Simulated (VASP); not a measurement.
# PbAu8 in VASP: relaxation of the atoms with LDA

Aim: the relaxation of the atoms of PbAu8 with LDA.

Program: VASP 6.6.1. These are calculated values, not measurements. Logs are shortened: lines on timing, memory, paths and dates and some standing lists are left out, and cuts for length are marked.

## (1) The cell of the first run

The cell holds a slab with vacuum, 9 atoms: a = 2.885 Å, b = 2.885 Å, c = 36.845 Å, α = 90.00°, β = 90.00°, γ = 60.00°.

## (2) Relaxation of the atoms, LDA

Input file INCAR:

```
PREC = Accurate
ENCUT = 520
EDIFF = 1E-6
ISMEAR = -1
SIGMA = 0.1
LREAL = False
LASPH = True
NELM = 100
ALGO = Normal
ISIF = 2
LWAVE = False
LCHARG = False
LDIPOL = True
IDIPOL = 3
DIPOL = 0.5 0.5 0.500
GGA = CA
IBRION = 2
NSW = 80
EDIFFG = -0.01
KPAR = 8
```

Input file KPOINTS:

```
Automatic mesh
0
Gamma
  18 18 1
```

Input file POSCAR:

```
PbAu8
1.0
    2.8849956672      0.0000000000      0.0000000000
    1.4424978336      2.4984795376      0.0000000000
    0.0000000000      0.0000000000     36.8447127863
Au Pb
8 1
Selective dynamics
Direct
    0.3333333333      0.3333333333      0.2442684260  T T T
    0.6666666667      0.6666666667      0.3082013195  T T T
    0.0000000000      0.0000000000      0.3721342130  F F F
    0.3333333333      0.3333333333      0.4360671065  F F F
    0.6666666667      0.6666666667      0.5000000000  F F F
    0.0000000000      0.0000000000      0.5639328935  F F F
    0.3333333333      0.3333333333      0.6278657870  T T T
    0.6666666667      0.6666666667      0.6917986805  T T T
    0.0000000000      0.0000000000      0.7557315740  T T T
```

Potentials or basis: VASP PAW LDA potentials, release 64 (Au, Pb_d).

The run is started by

```sh
$ cat potpaw_LDA.64/Au/POTCAR potpaw_LDA.64/Pb_d/POTCAR > POTCAR
$ mpirun -np 8 vasp_std > vasp.out
```

OUTCAR:

```text
PREC = Accurate
   ENCUT = 520
   EDIFF = 1E-6
   ISMEAR = -1
   LREAL = False
   LASPH = True
   NELM = 100
   ISIF = 2
   GGA = CA
   IBRION = 2
   NSW = 80
   EDIFFG = -0.01

 ion  position               nearest neighbor table
   1  0.333  0.333  0.244-   2 2.88   2 2.88   2 2.88
   2  0.667  0.667  0.308-   1 2.88   3 2.88   1 2.88   3 2.88   3 2.88   1 2.88
   3  0.000  0.000  0.372-   4 2.88   2 2.88   4 2.88   2 2.88   4 2.88   2 2.88
   4  0.333  0.333  0.436-   5 2.88   3 2.88   5 2.88   3 2.88   3 2.88   5 2.88
   5  0.667  0.667  0.500-   4 2.88   6 2.88   4 2.88   6 2.88   6 2.88   4 2.88
   6  0.000  0.000  0.564-   7 2.88   5 2.88   7 2.88   5 2.88   7 2.88   5 2.88
   7  0.333  0.333  0.628-   8 2.88   6 2.88   8 2.88   6 2.88   6 2.88   8 2.88
   8  0.667  0.667  0.692-   7 2.88   9 2.88   7 2.88   9 2.88   9 2.88   7 2.88
   9  0.000  0.000  0.756-   8 2.88   8 2.88   8 2.88

  LATTYP: Found a hexagonal cell.
 ALAT       =     2.8849956672
 C/A-ratio  =    12.7711501287

  Lattice vectors:

 A1 = (  -1.4424978336,  -2.4984795376,   0.0000000000)
 A2 = (   2.8849956672,   0.0000000000,   0.0000000000)
 A3 = (   0.0000000000,   0.0000000000,  36.8447127863)

Analysis of symmetry for initial positions (statically):
=====================================================================
 Subroutine PRICEL returns:
 Original cell was already a primitive cell.

 Routine SETGRP: Setting up the symmetry group for a
 hexagonal supercell.

 Subroutine GETGRP returns: Found  6 space group operations
 (whereof  6 operations were pure point group operations)
 out of a pool of 24 trial point group operations.

The static configuration has the point symmetry C_3v.

Analysis of symmetry for dynamics (positions and initial velocities):
=====================================================================
 Subroutine PRICEL returns:
 Original cell was already a primitive cell.

 Routine SETGRP: Setting up the symmetry group for a
 hexagonal supercell.

 Subroutine GETGRP returns: Found  6 space group operations
 (whereof  6 operations were pure point group operations)
 out of a pool of 24 trial point group operations.

The dynamic configuration has the point symmetry C_3v.

Analysis of constrained symmetry for selective dynamics:
=====================================================================
 Subroutine PRICEL returns:
 Original cell was already a primitive cell.

 Routine SETGRP: Setting up the symmetry group for a
 hexagonal supercell.

 Subroutine GETGRP returns: Found  6 space group operations
 (whereof  6 operations were pure point group operations)
 out of a pool of 24 trial point group operations.

The constrained configuration has the point symmetry C_3v.

 Subroutine INISYM returns: Found  6 space group operations
 (whereof  6 operations are pure point group operations),
 and found     1 'primitive' translations

----------------------------------------------------------------------------------------

                                     Primitive cell

  volume of cell :     265.5805

  direct lattice vectors                    reciprocal lattice vectors
     2.884995667  0.000000000  0.000000000     0.346620971 -0.200121711  0.000000000
     1.442497834  2.498479538  0.000000000     0.000000000  0.400243422  0.000000000
     0.000000000  0.000000000 36.844712786     0.000000000  0.000000000  0.027140936

  length of vectors
     2.884995667  2.884995667 36.844712786     0.400243422  0.400243422  0.027140936

  position of ions in fractional coordinates (direct lattice)
     0.333333333  0.333333333  0.244268426
     0.666666667  0.666666667  0.308201320
     0.000000000  0.000000000  0.372134213
     0.333333333  0.333333333  0.436067106
     0.666666667  0.666666667  0.500000000
     0.000000000  0.000000000  0.563932894
     0.333333333  0.333333333  0.627865787
     0.666666667  0.666666667  0.691798680
     0.000000000  0.000000000  0.755731574

  ion indices of the primitive-cell ions
   primitive index   ion index
                 1           1
                 2           2
                 3           3
                 4           4
                 5           5
                 6           6
                 7           7
                 8           8
                 9           9

----------------------------------------------------------------------------------------

 KPOINTS: Automatic mesh

Automatic generation of k-mesh.
 Grid dimensions read from file:
 generate k-points for:   18   18    1

 Generating k-lattice:

  Cartesian coordinates                     Fractional coordinates (reciprocal lattice)
     0.019256721 -0.011117873  0.000000000     0.055555556 -0.000000000  0.000000000
     0.000000000  0.022235746  0.000000000     0.000000000  0.055555556  0.000000000
     0.000000000  0.000000000  0.027140936     0.000000000  0.000000000  1.000000000

  Length of vectors
     0.022235746  0.022235746  0.027140936

  Shift w.r.t. Gamma in fractional coordinates (k-lattice)
     0.000000000  0.000000000  0.000000000

 Subroutine IBZKPT returns following result:
 ===========================================

 Found     37 irreducible k-points:

 Following reciprocal coordinates:
            Coordinates               Weight
  0.000000  0.000000  0.000000      1.000000
  0.055556  0.000000  0.000000      6.000000
  0.111111  0.000000  0.000000      6.000000
  0.166667 -0.000000  0.000000      6.000000
  0.222222  0.000000  0.000000      6.000000
  0.277778 -0.000000  0.000000      6.000000
[... 16 lines left out ...]
  0.444444  0.111111  0.000000     12.000000
  0.500000  0.111111  0.000000     12.000000
 [... further k-points ...]
   k-points           NKPTS =     37   k-points in BZ     NKDIM =     37   number of bands    NBANDS=     61
   number of dos      NEDOS =    301   number of ions     NIONS =      9
   total plane-waves  NPLWV = 161280
   dimension x,y,z NGX =    24 NGY =   24 NGZ =  280
   dimension x,y,z NGXF=    48 NGYF=   48 NGZF=  560
   ions per type =               8   1
   NGX,Y,Z   is equivalent  to a cutoff of  13.83, 13.83, 12.63 a.u.
   NGXF,Y,Z  is equivalent  to a cutoff of  27.66, 27.66, 25.27 a.u.
 SYSTEM =  unknown system
   PREC   = accura    normal or accurate (medium, high low for compatibility)
   ISTART =      0    job   : 0-new  1-cont  2-samecut
   ICHARG =      2    charge: 1-file 2-atom 10-const
   ISPIN  =      1    spin polarized calculation?
   LNONCOLLINEAR =      F non collinear calculations
   LSORBIT =      F    spin-orbit coupling
   LASPH  =      T    aspherical Exc in radial PAW
   ENCUT  =  520.0 eV  38.22 Ry    6.18 a.u.   5.36  5.36 68.51*2*pi/ulx,y,z
   NELM   =    100;   NELMIN=  2; NELMDL= -5     # of ELM steps
   EDIFF  = 0.1E-05   stopping-criterion for ELM
   LREAL  =      F    real-space projection
   EDIFFG = -.1E-01   stopping-criterion for IOM
   NSW    =     80    number of steps for IOM
   IBRION =      2    ionic relax: 0-MD 1-quasi-New 2-CG
   NFREE  =      1    steps in history (QN), initial steepest desc. (CG)
   ISIF   =      2    stress and relaxation
   ISYM   =      2    0-nonsym 1-usesym 2-fastsym
   POTIM  = 0.5000    time-step for ionic-motion
   TEBEG  =    0.0;   TEEND  =   0.0 temperature during run
   PSTRESS=    0.0 pullay stress
   NELECT =     102.0000    total number of electrons
   NUPDOWN=      -1.0000    fix difference up-down
   EMIN   =  10.00;   EMAX   =-10.00  energy-range for DOS
   EFERMI =   0.00;   METHOD = LEGACY
   ISMEAR =    -1;   SIGMA  =   0.10  broadening in eV -4-tet -1-fermi 0-gaus
   EFERMI_NEDOS =   21; number of points for ismear=-14 and -15
   IALGO  =     38    algorithm
   IMIX   =      4    mixing-type and parameters
     AMIX     =   0.40;   BMIX     =  1.00
     AMIX_MAG =   1.60;   BMIX_MAG =  1.00
  volume/ion in A,a.u.               =      29.51       199.14
  Fermi-wavevector in a.u.,A,eV,Ry     =   1.189989  2.248753 19.266845  1.416073
  Thomas-Fermi vector in A             =   2.326084
   LORBIT       =      0    0 simple, 1 ext, 2 COOP (PROOUT), +10 PAW based schemes
   GGA     = CA    functional components
   LHFCALC =     F    Hartree Fock is set to
   AEXX    =    0.0000 exact exchange contribution
   IVDW    =     0    specifies the selected vdW correction
   LEPSILON=     F    determine dielectric tensor
   LRPA    =     F    only Hartree local field effects (RPA)
 conjugate gradient relaxation of ions
 non-spin polarized calculation
  energy-cutoff  :      520.00
  volume of cell :      265.58
 maximum number of plane-waves:      7265
 NGX is ok and might be reduce to    24
   NGX = 11   NGY = 11   NGZ =137

 dipolmoment           0.000000      0.000000      0.113906 electrons x Angstroem

--------------------------------------- Ionic step        1  -------------------------------------------

 number of electron     102.0000016 magnetization

 Free energy of the ion-electron system (eV)
  ---------------------------------------------------
  ext. energy  EPLUGINS =         0.00000000
  ---------------------------------------------------
  free energy    TOTEN  =       -38.23083650 eV

  energy without entropy =      -38.13886640  energy(sigma->0) =      -38.18485145

------------------------ aborting loop because EDIFF is reached ----------------------------------------

  FORCE on cell =-STRESS in cart. coord.  units (eV):
  Direction    XX          YY          ZZ          XY          YZ          ZX
  --------------------------------------------------------------------------------------
  -------------------------------------------------------------------------------------
  Total        3.7342020      3.7342020      0.0616917      0.0000000      0.0000000     -0.0000000
  in kB       22.5274616     22.5274616      0.3721698      0.0000000      0.0000000     -0.0000000
  external PRESSURE =      15.1423643 kB  Pullay stress =       0.0000000 kB
[... 110 lines left out ...]
  FREE ENERGIE OF THE ION-ELECTRON SYSTEM (eV)
  ---------------------------------------------------
  free  energy   TOTEN  =       -38.3243729718 eV

  energy  without entropy=      -38.2307474906  energy(sigma->0) =      -38.27756023

[... ionic steps 4 to 15 ...]

--------------------------------------- Ionic step       16  -------------------------------------------

 number of electron     102.0000018 magnetization

------------------------ aborting loop because EDIFF is reached ----------------------------------------

  FORCE on cell =-STRESS in cart. coord.  units (eV):
  Direction    XX          YY          ZZ          XY          YZ          ZX
  --------------------------------------------------------------------------------------
  -------------------------------------------------------------------------------------
  Total        3.3171780      3.3171780     -1.3539827      0.0000000     -0.0000000      0.0000000
  in kB       20.0116646     20.0116646     -8.1682223      0.0000000     -0.0000000      0.0000000
  external PRESSURE =      10.6183690 kB  Pullay stress =       0.0000000 kB
[... 71 lines left out ...]
  energy  without entropy=      -38.2524298737  energy(sigma->0) =      -38.29938196

--------------------------------------- Ionic step       18  -------------------------------------------

 number of electron     102.0000018 magnetization

 dipolmoment           0.000000      0.000000     -0.080962 electrons x Angstroem

 Free energy of the ion-electron system (eV)
  ---------------------------------------------------
  ext. energy  EPLUGINS =         0.00000000
  ---------------------------------------------------
  free energy    TOTEN  =       -38.34634587 eV

  energy without entropy =      -38.25248349  energy(sigma->0) =      -38.29941468

 E-fermi :   3.8937     XC(G=0):  -8.0633

 val. band max:        3.8764669485   @ k =   0.5000   0.2222   0.0000
 cond. band min:       3.8952000257   @ k =   0.5000   0.1111   0.0000
 fundamental gap:      0.0187330773
 Fermi energy:         3.8937432904

 k-point     1 :       0.0000    0.0000    0.0000
  band No.  band energies     occupation
      1     -14.4595      2.00000
      2     -14.1152      2.00000
      3     -14.1152      2.00000
      4     -13.3040      2.00000
      5     -13.3040      2.00000
      6      -9.6624      2.00000
[... 1525 lines left out ...]
     60       8.4407      0.00000
     61       8.7008      0.00000

 [... further k-points ...]

------------------------ aborting loop because EDIFF is reached ----------------------------------------

 vacuum level on the upper side and lower side of the slab       (xc-potential included)        -1.085         0.939

  FORCE on cell =-STRESS in cart. coord.  units (eV):
  Direction    XX          YY          ZZ          XY          YZ          ZX
  --------------------------------------------------------------------------------------
  -------------------------------------------------------------------------------------
  Total        3.2927739      3.2927739     -1.3933427      0.0000000     -0.0000000     -0.0000000
  in kB       19.8644414     19.8644414     -8.4056710      0.0000000     -0.0000000     -0.0000000
  external PRESSURE =      10.4410706 kB  Pullay stress =       0.0000000 kB

 VOLUME and BASIS-vectors are now :
 -----------------------------------------------------------------------------
  energy-cutoff  :      520.00
  volume of cell :      265.58
      direct lattice vectors                 reciprocal lattice vectors
     2.884995667  0.000000000  0.000000000     0.346620971 -0.200121711  0.000000000
     1.442497834  2.498479538  0.000000000     0.000000000  0.400243422  0.000000000
     0.000000000  0.000000000 36.844712786     0.000000000  0.000000000  0.027140936
[... 15 lines left out ...]
  FREE ENERGIE OF THE ION-ELECTRON SYSTEM (eV)
  ---------------------------------------------------
  free  energy   TOTEN  =       -38.3463458701 eV

  energy  without entropy=      -38.2524834895  energy(sigma->0) =      -38.29941468

 reached required accuracy - stopping structural energy minimisation

 vacuum level on the upper side and lower side of the slab         7.318         9.371
```

Run time: 51 min. Hardware: 8 MPI ranks of Intel Xeon Platinum 8259CL at 2.50GHz (Skylake/Cascade Lake), shared host; peak memory 0.68 GiB.

What came out:

```
Free energy               : -38.3463 eV
Energy gained by relaxing : 12.8 meV/atom
Ionic steps               : 18
Band gap on the k mesh    : zero (bands 51 and 52 overlap by 4.50 eV)
```

Step by step:
| step | energy change (eV) | largest force on free atoms (eV/Å) | pressure (GPa) |
| --- | --- | --- | --- |
| 1 | 0.0000 | 1.0545 | 1.51 |
| 2 | -0.0734 | 0.5070 | 1.26 |
| 3 | -0.0935 | 0.4717 | 1.12 |
| 4 | -0.1065 | 0.1514 | 1.06 |
| 5 | -0.1091 | 0.0978 | 1.04 |
| 6 | -0.1091 | 0.0975 | 1.04 |
| 7 | -0.1103 | 0.0834 | 1.05 |
| 8 | -0.1130 | 0.0508 | 1.09 |
| 9 | -0.1145 | 0.0887 | 1.19 |
| 10 | -0.1146 | 0.0802 | 1.15 |
| 11 | -0.1151 | 0.0488 | 1.15 |
| 12 | -0.1152 | 0.0357 | 1.15 |
| 13 | -0.1153 | 0.0142 | 1.14 |
| 14 | -0.1153 | 0.0168 | 1.13 |
| 15 | -0.1154 | 0.0144 | 1.11 |
| 16 | -0.1155 | 0.0139 | 1.06 |
| 17 | -0.1155 | 0.0103 | 1.03 |
| 18 | -0.1155 | 0.0019 | 1.04 |

Final structure:
```
CELL_PARAMETERS angstrom
2.88500 0.00000 0.00000
1.44250 2.49848 0.00000
0.00000 0.00000 36.84471
ATOMIC_POSITIONS crystal
Au 0.33333 0.33333 0.24642
Au 0.66667 0.66667 0.30958
Au 0.00000 0.00000 0.37213
Au 0.33333 0.33333 0.43607
Au 0.66667 0.66667 0.50000
Au 0.00000 0.00000 0.56393
Au 0.33333 0.33333 0.62685
Au 0.66667 0.66667 0.69057
Pb 0.00000 0.00000 0.76078
```

Caveat: spin-orbit coupling is left out, which moves the levels of the heavy elements.
